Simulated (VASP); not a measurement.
# Tc₈C: nudged elastic band

Tc₈C, defect, 9 atoms in the cell. PBE, nudged elastic band; PAW potentials Tc_pv, C (PBE set).

Path: an interstitial C atom hops to the next site of its kind; Moving images: 1.

## Input

INCAR.step1:
```
ALGO     = Normal         # electronic algorithm
EDIFF    = 1E-6           # SCF threshold, eV
EDIFFG   = -0.02          # ionic threshold
ENCUT    = 400            # plane-wave cutoff, eV
IBRION   = 2              # ionic algorithm
ISIF     = 2              # what is computed and relaxed
ISMEAR   = 1              # smearing method
KPAR     = 8            
LASPH    = T              # aspherical terms in the spheres
LCHARG   = F              # write CHGCAR
LREAL    = F              # projectors in reciprocal space
LWAVE    = F              # write WAVECAR
NELM     = 100            # most SCF steps
NSW      = 100            # ionic steps
POTIM    = 0.5            # step
PREC     = Normal         # precision mode
SIGMA    = 0.1            # smearing width, eV
```

INCAR.step3, as INCAR.step1 but for:
```
- EDIFFG = -0.02
- IBRION = 2
- ISIF = 2
- POTIM = 0.5
+ EDIFFG = -0.05
+ IBRION = 1
+ IMAGES = 1
+ POTIM = 0.3
+ SPRING = -5
```

KPOINTS:
```
k-points
0
Gamma
  7 7 7
```

00/POSCAR:
```
Tc8C
1.0
   -4.1100000000      2.3729096064      4.3980000000
    4.1100000000     -2.3729096064      4.3980000000
    1.3700000000      2.3729096064     -4.3980000000
Tc C
8 1
Direct
    0.5233045486      0.6969459522      0.4816036360
    0.0417009127      0.2153423161      0.5183963640
    0.0548637749      0.6996700845      0.0000000000
    0.5382944810      0.2049493657      1.0000000000
    0.4766954513      0.3030540478      0.5183963640
    0.9582990873      0.7846576838      0.4816036360
    0.9451362250      0.3003299156      0.0000000000
    0.4617055190      0.7950506342      0.0000000000
    0.0000000000      0.0000000000      0.0000000000
```

01/POSCAR:
```
Tc8C
1.0
   -4.1100000000      2.3729096064      4.3980000000
    4.1100000000     -2.3729096064      4.3980000000
    1.3700000000      2.3729096064     -4.3980000000
Tc C
8 1
Direct
    0.5123146256      0.7010037804      0.4368184830
    0.0754510306      0.2640770684      0.5630280357
    0.0784689697      0.6970251694     -0.0000162760
    0.5544963380      0.2204718544      0.9993438635
    0.4813453993      0.3092042274      0.5076800336
    0.9736685004      0.8015256659      0.4923230769
    0.9629133853      0.3068143285      0.0000121943
    0.4701516308      0.8135214367     -0.0000099583
   -0.1088093716     -0.1136430230      0.0008215637
```

02/POSCAR:
```
Tc8C
1.0
   -4.1100000000      2.3729096064      4.3980000000
    4.1100000000     -2.3729096064      4.3980000000
    1.3700000000      2.3729096064     -4.3980000000
Tc C
8 1
Direct
    0.5624356496      0.7360769508      0.4816040216
    0.0808316281      0.2544729290      0.5183959784
    0.0781074077      0.7229140008      0.0000000000
    0.5728284423      0.2394833011      1.0000000000
    0.4747239275      0.3010826264      0.4816040216
    0.9931199058      0.8194786048      0.5183959784
    0.9827271132      0.3160722545      0.0000000000
    0.4774481478      0.8326415547      0.0000000000
   -0.2222222222     -0.2222222222      0.0000000000
```

POSCAR.step1:
```
Tc8C
1.0
   -4.1100000000      2.3729096064      4.3980000000
    4.1100000000     -2.3729096064      4.3980000000
    1.3700000000      2.3729096064     -4.3980000000
Tc C
8 1
Direct
    0.5416666666      0.7083333334      0.5000000000
    0.0416666667      0.2083333333      0.5000000000
    0.0416666666      0.7083333334      0.0000000000
    0.5416666666      0.2083333333      0.0000000000
    0.4583333333      0.2916666666      0.5000000000
    0.9583333333      0.7916666666      0.5000000000
    0.9583333333      0.2916666667      0.0000000000
    0.4583333334      0.7916666666      0.0000000000
    0.0000000000      0.0000000000      0.0000000000
```

POSCAR.step2:
```
Tc8C
1.0
   -4.1100000000      2.3729096064      4.3980000000
    4.1100000000     -2.3729096064      4.3980000000
    1.3700000000      2.3729096064     -4.3980000000
Tc C
8 1
Direct
    0.5416666666      0.7083333334      0.5000000000
    0.0416666667      0.2083333333      0.5000000000
    0.0416666666      0.7083333334      0.0000000000
    0.5416666666      0.2083333333      0.0000000000
    0.4583333333      0.2916666666      0.5000000000
    0.9583333333      0.7916666666      0.5000000000
    0.9583333333      0.2916666667      0.0000000000
    0.4583333334      0.7916666666      0.0000000000
   -0.2500000000     -0.2500000000      0.0000000000
```

Commands (each step's output is kept before the next begins):
```
cat potpaw_PBE.64/Tc_pv/POTCAR potpaw_PBE.64/C/POTCAR > POTCAR
cp INCAR.step1 INCAR
cp POSCAR.step1 POSCAR
mpirun -np 8 vasp_std > vasp.out
cp POSCAR.step2 POSCAR
mpirun -np 8 vasp_std > vasp.out
# 00 and 02 hold the relaxed ends, the second shifted as a whole so that the mean position stays; the images between are interpolated (pair-distance (IDPP))
cp INCAR.step3 INCAR
mpirun -np 8 vasp_std > vasp.out
```

## Result

- Barrier (eV): 3.745
- Barrier of the reverse step (eV): 3.745
- Energy of the second end over the first (eV): 0.000
- Top of the path (share of its length): 0.50
- Length of the path (Å): 2.19
- Steps of the band: 10
- Ionic steps, all stages: 28
- Electronic steps, all stages: 259

Energy along the relaxed band:

| Image | Distance along the path (Å) | Energy above the first end (eV) | Slope along the path (eV/Å) | Largest force across the path (eV/Å) |
|---|---|---|---|---|
| 0 | 0.000 | 0.000 | relaxed end |  |
| 1 | 1.095 | 3.745 | -0.003 | 0.032 |
| 2 | 2.190 | -0.000 | relaxed end |  |

The two ends have the same energy within 0.01 eV.

Limits: the cell holds 9 atoms, so the vacancy or interstitial meets its own images and the barrier isn't that of a lone defect; a single image in the middle can't show two humps with a dip between them, and says nothing of the springs.

VASP 6.6.1 took 1441 s on 8 cores (AMD EPYC 7R43 (Zen 3)), a shared host.
